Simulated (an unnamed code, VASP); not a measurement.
# TiTe2 (2H TiTe2 monolayer) in two plane-wave programs, part 2 of 2

Aim: how closely do two programs agree when they are given the same cell, functional and k mesh? Of the first pair: The structure shown is the start of the unnamed-code relaxation below; VASP solves that cell, so the two are compared at the walk's first step.

VASP 6.6.1 and the unnamed code.

So far. Step 4 (Side by side): The forces differ by 6.9 meV/Å r.m.s., which is 1.1 % of the r.m.s. force of 0.601 eV/Å (both taken over all components). Where the cell holds vacuum, a pressure given here is an average over it and none of the material. Step 5 (unnamed code: relaxation, PBE): This is the run of step 2 again, met here at its other cell.

### Step 7. Side by side

What differs besides the data sets and the points named for the pairs above, as far as they apply: the data sets hold 44 valence electrons in the unnamed code (on its default PAW (the set named soft_2) files) and 24 in VASP; the cutoff is 420 eV in the unnamed code and 500 eV in VASP; the unnamed code's pressure holds a Pulay correction, VASP's none. Total energies have different zeros and are not compared.

The two programs side by side:

```
              quantity  unnamed  VASP  difference
        pressure (GPa)   -0.01  -0.01       -0.01
gap on the k mesh (eV)   0.216  0.214      +0.001
```

The largest component of a force difference here is 15 meV/Å. A gap on the mesh is an upper bound, since the band edges may lie between its points. Where the cell holds vacuum, a pressure given here is an average over it and none of the material.

### Step 8. The unnamed code: relaxation, PBE

This run makes the geometry at which the two programs are then compared.

The structure compared here is the end of the unnamed-code relaxation.

Input file input.yaml:

```yaml
crystal:
  lattice:
    - [3.7596889863, 0.0, 0.0]
    - [-1.8798444932, 3.2559861725, 0.0]
    - [0.0, 0.0, 16.86]
  atoms:
    - { symbol: Ti, position: [0.0, 0.0, 0.5] }
    - { symbol: Te, position: [0.3333333333, 0.6666666667, 0.605664778] }
    - { symbol: Te, position: [0.3333333333, 0.6666666667, 0.394335222] }
kpoints:
  mp_grid: { grid: [7, 7, 1] }
scf:
  occupations: { method: fermi_dirac, width: 0.05 }
  max_iter: 100
hamiltonian:
  xc: pbe
relax:
  adjacent_minimum: "off"
  f_tol: 0.01
  max_steps: 60
  cell: { fix: [c, alpha, beta] }
```

On the command line:

```sh
> dft run input.yaml --threads 4 --pin off --max-ram 10240MiB --backend cpu --events-out ev --progress --plain --runs-dir out
```

Numbers of over 12 decimals in the logs are rounded to 6 here.

Log:

```text
[...]
Crystal: 3 atoms, lattice volume = 206.392 Å³
Basis set: ecut = 420 eV, 4065 PW (Γ), exchange–correlation on 54×54×240 points (8 copies of the dense FFT grid, shifted against one another)
Bands: 27, of which v1, the nominal top of the filled ones, is band 22 counted from 1 (21 counted from 0)
Symmetry: 12 space group operations
[...]
k-points: 8 of 49 (time reversal used)
[...]
P = ⅓ Tr σ = 0.0029 GPa (0.029 kbar)
--- Relaxed structure (4 steps of the walk, 3 accepted, 1 SCFs on fresh bases) ---
[...]
cell:  # Å, volume = 205.3806 Å³
    - [3.750470, 2.879677014827475e-11, 0.0]
    - [-1.875235, 3.248002, 0.0]
    - [0.0, 0.0, 16.86]
  atoms:
    - { symbol: Ti, position: [0.0, -2.8783559898885975e-17, 0.500000] }
    - { symbol: Te, position: [0.333333, 0.666667, 0.605868] }
    - { symbol: Te, position: [0.333333, 0.666667, 0.394132] }
[key lines of the parts left out:]
SCF converged after 5 iterations
Free energy (F): -16461.346456 eV
Fermi energy:    0.692042 eV
```

Wall time 4.2 s (4 threads of Arm Neoverse V2, shared host); peak memory 0.48 GiB.

### Step 9. VASP: single point, PBE, cell relaxed in part, pair 3

The same cell, functional, mesh and smearing now go to VASP, with its own data sets.

Input file INCAR:

```
SYSTEM = TiTe2
PREC = Accurate
ENCUT = 500
EDIFF = 1E-06
NELM = 120
ISMEAR = -1
SIGMA = 0.05
LREAL = .FALSE.
ALGO = Normal
GGA = PE
NBANDS = 18
LASPH = .TRUE.
LORBIT = 11
LWAVE = .FALSE.
LCHARG = .FALSE.
ISIF = 2
GGA_COMPAT = .FALSE.
EFERMI = MIDGAP
```

Input file POSCAR:

```
TiTe2
1.0
    3.7504696661      0.0000000000      0.0000000000
   -1.8752348331      3.2480020069      0.0000000000
    0.0000000000      0.0000000000     16.8600000000
Ti Te
1 2
Direct
    0.0000000000      0.0000000000      0.5000000000
    0.3333333333      0.6666666667      0.6058680027
    0.3333333333      0.6666666667      0.3941319973
```

Input file KPOINTS:

```
Automatic mesh
0
Gamma
7 7 1
0 0 0
```

Potentials, in the order of the species: Ti_sv and Te (PBE family, release 64).

On the command line:

```sh
> mpirun -np 1 vasp_std
```

Log:

```text
[... set-up lines as in an earlier step ...]
 entering main loop
       N       E                     dE             d eps       ncg     rms          rms(c)
DAV:   1     0.150350810578E+03    0.15035E+03   -0.10760E+04   344   0.103E+03
DAV:   2     0.354391654104E+00   -0.15000E+03   -0.14709E+03   364   0.247E+02
DAV:   3    -0.170431321021E+02   -0.17398E+02   -0.17307E+02   532   0.746E+01
DAV:   4    -0.181324369538E+02   -0.10893E+01   -0.10852E+01   380   0.174E+01
[...]
DAV:  20    -0.158757265489E+02   -0.26917E-04   -0.15954E-06   268   0.653E-03    0.645E-03
DAV:  21    -0.158757296963E+02   -0.31474E-05   -0.18580E-07   224   0.256E-03    0.473E-03
DAV:  22    -0.158757305880E+02   -0.89174E-06   -0.14667E-07   182   0.284E-03
   1 F= -.15875731E+02 E0= -.15872774E+02  d E =-.591342E-02
```

Parts of OUTCAR (step 9):

```text
  Total        0.0016000      0.0016000      0.0308492     -0.0000000      0.0000000      0.0000000
  in kB        0.0124819      0.0124819      0.2406550     -0.0000000      0.0000000      0.0000000
  external PRESSURE =       0.0885396 kB  Pullay stress =       0.0000000 kB

 POSITION                                       TOTAL-FORCE (eV/Angst)
 -----------------------------------------------------------------------------------
      0.00000      0.00000      8.43000        -0.000000      0.000000      0.000000
     -0.00000      2.16533     10.21493         0.000000      0.000000      0.013016
     -0.00000      2.16533      6.64507        -0.000000      0.000000     -0.013016
 -----------------------------------------------------------------------------------
    total drift:                                0.000000     -0.000000     -0.000000

  FREE ENERGIE OF THE ION-ELECTRON SYSTEM (eV)
  ---------------------------------------------------
  free  energy   TOTEN  =       -15.8757305880 eV

  energy  without entropy=      -15.8698171640  energy(sigma->0) =      -15.87277388

[... 3 further parts left out ...]
[key lines of the parts left out:]
E-fermi :  -0.6623
```

### Step 10. Differences

What differs besides the data sets and the points named for the pairs above, as far as they apply: the data sets hold 44 valence electrons in the unnamed code (on its default PAW (the set named soft_2) files) and 24 in VASP. Total energies have different zeros and are not compared.

The two programs side by side:

```
              quantity  unnamed  VASP  difference
        pressure (GPa)    0.00   0.01       -0.01
gap on the k mesh (eV)   0.190  0.189      +0.001
```

The largest component of a force difference here is 15 meV/Å. A gap on the mesh is an upper bound, since the band edges may lie between its points. Where the cell holds vacuum, a pressure given here is an average over it and none of the material.

### Step 11. Outcome

```yaml
r_m_s_force_difference_single_point_pbe_start_cell_pair_1: 1.1 % of the r.m.s. force
difference_in_gap_on_the_k_mesh_single_point_pbe_cell_relaxed_in_part_pair_2: 0.0014 eV
r_m_s_force_difference_single_point_pbe_cell_relaxed_in_part_pair_2: 7.1 meV/Å
difference_in_gap_on_the_k_mesh_single_point_pbe_cell_relaxed_in_part_pair_3: 0.0012 eV
r_m_s_force_difference_single_point_pbe_cell_relaxed_in_part_pair_3: 7.0 meV/Å
```

**Reading.** The r.m.s. force difference is 7.1 meV/Å (single point, PBE, cell relaxed in part, pair 2), within the 12 meV/Å picked in this series as the mark of a large difference. The data sets hold unlike numbers of valence electrons (44 in the unnamed code and 24 in VASP), so part of the differences may come from the potentials. Such differences can come from data sets, numerical settings and the points named under the comparisons, not from the functional's error against experiment.

[Lines on the potential files, build, host, timing and source positions are cut from VASP's logs without a mark.]

[Logs are printed without paths, hosts, clocks, repeated set-up lines and the standing remarks that a program may print on its own settings, such as how far it seeks lower states.]

[Hosts, paths, dates, database ids (printed as entryN), source tags and the programs' standing remarks are cut or masked in the printed files.]

[VASP runs that did not converge can be left out without a line of their own.]
